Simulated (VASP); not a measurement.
Input of a VASP 6.6.1 run:

The input INCAR:

```
PREC = Accurate
ENCUT = 520
EDIFF = 1E-6
ISMEAR = 0
SIGMA = 0.05
LREAL = False
LASPH = True
NELM = 120
ALGO = Normal
ISIF = 2
LWAVE = False
LCHARG = False
ISPIN = 2
MAGMOM = 6 0
LORBIT = 11
NUPDOWN = 1
LMAXMIX = 6
METAGGA = R2SCAN
LMIXTAU = True
```

KPOINTS

```
regular mesh
0
Gamma
  7 7 7
```

POSCAR

```
TbO
1.0
    2.7838380500      0.0000000000      0.0000000000
    0.0000000000      2.7838380500      0.0000000000
    0.0000000000      0.0000000000      2.7838380500
Tb O
1 1
Direct
    0.0000000000      0.0000000000      0.0000000000
    0.5000000000      0.5000000000      0.5000000000
```

Potentials or basis: VASP PAW PBE potentials, release 64 (Tb, O).

The run is started by

```bash
$ cat potpaw_PBE.64/Tb/POTCAR potpaw_PBE.64/O/POTCAR > POTCAR
$ mpirun -np 1 vasp_std > vasp.out
```

Problem. Predict the pressure.

Solution. 44.4 GPa.

Caveat: the magnetic or orbital state may not be the lowest; the moment is held away from its start; the pressure on the cell as given is tens of GPa; the PAW data sets were made with another functional, which shifts forces and pressure a little; the total moment is fixed, so each spin has its own Fermi level. The state reached can hang on the start; a lower one may exist.

Run time: the r2SCAN single point behind this (2 atoms in its input) took 76 s of wall time on one MPI rank of Intel Xeon 6975P-C (Granite Rapids). The host was shared, so the time is rough.
